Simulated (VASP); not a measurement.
# NdS (P6_3/mmc) in VASP: single point with PBEsol

Aim: the single point of NdS with PBEsol.

Everything below comes from runs of VASP 6.6.1. Logs are shortened: lines on timing, memory, paths and dates and some standing lists are left out, and cuts for length are marked.

### Step 1. The cell of the first run

The structure is hexagonal, space group P6_3/mmc (No. 194). Conventional cell: a = 4.021 Å, b = 4.021 Å, c = 6.827 Å, α = 90.00°, β = 90.00°, γ = 120.00°. Nd (site symmetry -3m) has 6 S at 2.88 Å and 2 Nd at 3.41 Å within 3.8 Å. S (site symmetry -6m2) has 6 Nd at 2.88 Å within 3.8 Å.

### Step 2. Single point, PBEsol, collinear spin, ferromagnetic start

POSCAR reads:

```
NdS
1.0
    4.0207814486      0.0000000000      0.0000000000
   -2.0103907243      3.4820988776      0.0000000000
    0.0000000000      0.0000000000      6.8271501633
Nd S
2 2
Direct
    0.0000000000      0.0000000000      0.0000000000
    0.0000000000      0.0000000000      0.5000000000
    0.3333333333      0.6666666667      0.2500000000
    0.6666666667      0.3333333333      0.7500000000
```

INCAR.step1 reads:

```
PREC = Accurate
ENCUT = 520
EDIFF = 1E-6
ISMEAR = 0
SIGMA = 0.05
LREAL = False
LASPH = True
NELM = 150
ALGO = Normal
ISIF = 2
LWAVE = False
LCHARG = True
ISPIN = 2
MAGMOM = 3.77 3.77 0 0
LMAXMIX = 6
GGA = PS
NBANDS = 32
```

KPOINTS.step1 reads:

```
regular mesh
0
Gamma
  8 8 6
```

INCAR.step2 reads:

```
PREC = Accurate
ENCUT = 520
EDIFF = 1E-6
ISMEAR = -5
SIGMA = 0.05
LREAL = False
LASPH = True
NELM = 150
ALGO = Normal
ISIF = 2
LWAVE = False
LCHARG = False
ISPIN = 2
MAGMOM = 3.77 3.77 0 0
LORBIT = 11
LMAXMIX = 6
GGA = PS
NBANDS = 32
NEDOS = 1001
ICHARG = 11
```

KPOINTS.step2 reads:

```
regular mesh
0
Gamma
  12 12 9
```

Potentials or basis: VASP PAW PBE potentials, release 64 (Nd, S).

The run is started by

```
$ cat potpaw_PBE.64/Nd/POTCAR potpaw_PBE.64/S/POTCAR > POTCAR
$ cp INCAR.step1 INCAR
$ cp KPOINTS.step1 KPOINTS
$ mpirun -np 1 vasp_std > vasp.out
$ cp INCAR.step2 INCAR
$ cp KPOINTS.step2 KPOINTS
$ mpirun -np 1 vasp_std > vasp.out
```

OUTCAR:

```text
PREC = Accurate
   ENCUT = 520
   EDIFF = 1E-6
   ISMEAR = -5
   LREAL = False
   LASPH = True
   NELM = 150
   ISIF = 2
   ISPIN = 2
   LORBIT = 11
   GGA = PS
   ICHARG = 11

 ion  position               nearest neighbor table
   1  0.000  0.000  0.000-   3 2.88   4 2.88   4 2.88   3 2.88   4 2.88   3 2.88   2 3.41   2 3.41

   2  0.000  0.000  0.500-   3 2.88   4 2.88   4 2.88   3 2.88   4 2.88   3 2.88   1 3.41   1 3.41

   3  0.333  0.667  0.250-   1 2.88   2 2.88   1 2.88   2 2.88   1 2.88   2 2.88
   4  0.667  0.333  0.750-   1 2.88   2 2.88   1 2.88   2 2.88   1 2.88   2 2.88

  LATTYP: Found a hexagonal cell.
 ALAT       =     4.0207814486
 C/A-ratio  =     1.6979659926

  Lattice vectors:

 A1 = (   4.0207814486,   0.0000000000,   0.0000000000)
 A2 = (  -2.0103907243,   3.4820988776,   0.0000000000)
 A3 = (   0.0000000000,   0.0000000000,   6.8271501633)

Analysis of symmetry for initial positions (statically):
=====================================================================
 Subroutine PRICEL returns:
 Original cell was already a primitive cell.

 Routine SETGRP: Setting up the symmetry group for a
 hexagonal supercell.

 Subroutine GETGRP returns: Found 24 space group operations
 (whereof 12 operations were pure point group operations)
 out of a pool of 24 trial point group operations.

The static configuration has the point symmetry D_3d.
 The point group associated with its full space group is D_6h.

Analysis of symmetry for dynamics (positions and initial velocities):
=====================================================================
 Subroutine PRICEL returns:
 Original cell was already a primitive cell.

 Routine SETGRP: Setting up the symmetry group for a
 hexagonal supercell.

 Subroutine GETGRP returns: Found 24 space group operations
 (whereof 12 operations were pure point group operations)
 out of a pool of 24 trial point group operations.

The dynamic configuration has the point symmetry D_3d.
 The point group associated with its full space group is D_6h.

Analysis of structural, dynamic, and magnetic symmetry:
=====================================================================
 Subroutine PRICEL returns:
 Original cell was already a primitive cell.

 Routine SETGRP: Setting up the symmetry group for a
 hexagonal supercell.

 Subroutine GETGRP returns: Found 24 space group operations
 (whereof 12 operations were pure point group operations)
 out of a pool of 24 trial point group operations.

The overall configuration has the point symmetry D_3d.
[... 136 lines left out ...]
   LRPA    =     F    only Hartree local field effects (RPA)
 spin polarized calculation
 Fermi weights with tetrahedron method with Bloechl corrections
  energy-cutoff  :      520.00
  volume of cell :       95.59
 maximum number of plane-waves:      2597
 NGX is ok and might be reduce to    30

 number of electron      40.0000012 magnetization       7.5258998

 Free energy of the ion-electron system (eV)
  ---------------------------------------------------
  ext. energy  EPLUGINS =         0.00000000
  ---------------------------------------------------
  free energy    TOTEN  =       -30.57279525 eV

  energy without entropy =      -30.57279525  energy(sigma->0) =      -30.57279525

 E-fermi :   6.2219     XC(G=0): -10.4071

 val. band max:        6.2481802840   @ k =   0.3333   0.3333   0.0000
 cond. band min:       6.2125815858   @ k =   0.1667   0.1667   0.1111
 fundamental gap:     -0.0355986982
 Fermi energy:         6.2219324958

 spin component 1

 k-point     1 :       0.0000    0.0000    0.0000
  band No.  band energies     occupation
      1     -31.1341      1.00000
      2     -31.0225      1.00000
      3     -13.3842      1.00000
      4     -12.3084      1.00000
      5     -12.3083      1.00000
      6     -12.1491      1.00000
[... 829 lines left out ...]
     31       6.8411      0.00000
     32       7.7579      0.00000

 [... further k-points ...]

 spin component 2

 k-point     1 :       0.0000    0.0000    0.0000
  band No.  band energies     occupation
      1     -29.5415      1.00000
      2     -29.4208      1.00000
      3     -12.2986      1.00000
      4     -11.0722      1.00000
      5     -11.0722      1.00000
      6     -10.8936      1.00000
[... 829 lines left out ...]
     31       9.0765      0.00000
     32       9.0879      0.00000

 [... further k-points ...]

------------------------ aborting loop because EDIFF is reached ----------------------------------------

  FORCE on cell =-STRESS in cart. coord.  units (eV):
  Direction    XX          YY          ZZ          XY          YZ          ZX
  --------------------------------------------------------------------------------------
  -------------------------------------------------------------------------------------
  Total        2.3929944      2.3929944      2.5269417      0.0000000      0.0000000      0.0000000
  in kB       40.1107930     40.1107930     42.3559846      0.0000000      0.0000000      0.0000000
  external PRESSURE =      40.8591902 kB  Pullay stress =       0.0000000 kB

 VOLUME and BASIS-vectors are now :
 -----------------------------------------------------------------------------
  energy-cutoff  :      520.00
  volume of cell :       95.59
      direct lattice vectors                 reciprocal lattice vectors
     4.020781449  0.000000000  0.000000000     0.248707873  0.143591557  0.000000000
    -2.010390724  3.482098878  0.000000000     0.000000000  0.287183114  0.000000000
     0.000000000  0.000000000  6.827150163     0.000000000  0.000000000  0.146474001

 POSITION                                       TOTAL-FORCE (eV/Angst)
 -----------------------------------------------------------------------------------
      0.00000      0.00000      0.00000        -0.000000     -0.000000      0.000000
      0.00000      0.00000      3.41358        -0.000000     -0.000000      0.000000
     -0.00000      2.32140      1.70679        -0.000000      0.000000     -0.000000
      2.01039      1.16070      5.12036         0.000000      0.000000      0.000000
 -----------------------------------------------------------------------------------
    total drift:                               -0.000000      0.000000     -0.000000

  FREE ENERGIE OF THE ION-ELECTRON SYSTEM (eV)
  ---------------------------------------------------
  free  energy   TOTEN  =       -30.5727952502 eV

  energy  without entropy=      -30.5727952502  energy(sigma->0) =      -30.57279525

 total charge

# of ion       s       p       d       f       tot
--------------------------------------------------
    1        1.975   5.437   0.487   3.352  11.251
    2        1.975   5.437   0.487   3.352  11.251
    3        1.315   2.426   0.000   0.000   3.741
    4        1.315   2.426   0.000   0.000   3.741
--------------------------------------------------
tot          6.581  15.727   0.973   6.704  29.985

 magnetization (x)

# of ion       s       p       d       f       tot
--------------------------------------------------
    1       -0.009  -0.115   0.136   3.282   3.294
    2       -0.009  -0.115   0.136   3.282   3.294
    3       -0.006  -0.054   0.000   0.000  -0.060
    4       -0.006  -0.054   0.000   0.000  -0.060
--------------------------------------------------
tot         -0.030  -0.338   0.272   6.565   6.468
```

OUTCAR.step1:

```text
PREC = Accurate
   ENCUT = 520
   EDIFF = 1E-6
   ISMEAR = 0
   LREAL = False
[... 1936 lines left out ...]
      0.00000      0.00000      0.00000        -0.000000      0.000000     -0.000000
      0.00000      0.00000      3.41358        -0.000000      0.000000     -0.000000
     -0.00000      2.32140      1.70679        -0.000000     -0.000000     -0.000000
      2.01039      1.16070      5.12036         0.000000      0.000000      0.000000
 -----------------------------------------------------------------------------------
    total drift:                               -0.000000      0.000000     -0.000000

  FREE ENERGIE OF THE ION-ELECTRON SYSTEM (eV)
  ---------------------------------------------------
  free  energy   TOTEN  =       -30.5763101865 eV

  energy  without entropy=      -30.5606899801  energy(sigma->0) =      -30.56850008
```

OSZICAR.step1:

```text
N       E                     dE             d eps       ncg     rms          rms(c)
DAV:   1     0.422874536645E+03    0.42287E+03   -0.14180E+04  6192   0.305E+03
DAV:   2     0.511603619265E+02   -0.37171E+03   -0.34199E+03  7504   0.425E+02
DAV:   3    -0.238487189802E+02   -0.75009E+02   -0.70133E+02  9560   0.243E+02
[... 16 lines left out ...]
DAV:  20    -0.305761907950E+02   -0.63562E-04   -0.57654E-04  8880   0.270E-01    0.106E-01
DAV:  21    -0.305763018989E+02   -0.11110E-03   -0.81746E-05  9744   0.137E-01    0.507E-02
DAV:  22    -0.305762861934E+02    0.15705E-04   -0.45441E-05  9424   0.112E-01    0.273E-02
DAV:  23    -0.305763074935E+02   -0.21300E-04   -0.74473E-06  8144   0.375E-02    0.210E-02
DAV:  24    -0.305763103321E+02   -0.28386E-05   -0.39887E-06  5936   0.297E-02    0.836E-03
DAV:  25    -0.305763101865E+02    0.14563E-06   -0.16089E-06  3944   0.244E-02
   1 F= -.30576310E+02 E0= -.30568500E+02  d E =-.156202E-01  mag=     7.5259
```

Run time: 30 min. Hardware: 1 thread of Intel Xeon 8259CL, shared host; peak memory 0.55 GiB.

What came out:

| Item | Value |
| --- | --- |
| Net moment | 7.53 μB per cell |
| Site moments | Nd +3.29; S -0.06 μB |
| Valence electrons inside the program's atomic spheres | Nd 11.25; S 3.74 |

Caveat: the magnetic or orbital state may not be the lowest; the PAW data sets were made with another functional, which shifts forces and pressure a little; spin-orbit coupling is left out, which moves the levels of the heavy elements; semilocal functionals describe open f shells poorly, which spoils levels, moments and volumes. The state reached can hang on the start; a lower one may exist.
